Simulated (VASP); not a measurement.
**CrAl (relaxed from the rock salt structure, space group Fm-3m): computed properties**

The numbers are results of PBE GGA, VASP's PBE PAW potentials (set 64) (plane waves; VASP 6.6.1), not measurements.

| Quantity | Value |
|---|---|
| space group | Fm-3m (225) |
| cell | a = 4.901 Å, b = 4.901 Å, c = 4.901 Å, α = 90.00°, β = 90.00°, γ = 90.00° |
| volume per atom | 14.72 Å^3/atom |
| band gap (over mesh and band path) | none (metal, semimetal or under 0.01 eV) |
| density | 4.46 g/cm³ |

```xyz
2
Lattice="0.0000 2.4507 2.4507 2.4507 0.0000 2.4507 2.4507 2.4507 0.0000" Properties=species:S:1:pos:R:3 pbc="T T T"
Cr     0.0000     0.0000     0.0000
Al     2.4507     2.4507     2.4507
```

The structure was generated: CrAl was put into the rock salt type (Fm-3m), which need not be its known phase. It was relaxed first, which changed the volume by -34 %. Symmetry was kept, so distortions that lower it aren't found. No magnetic moments were set, so a magnetic state of lower energy and another volume isn't ruled out.
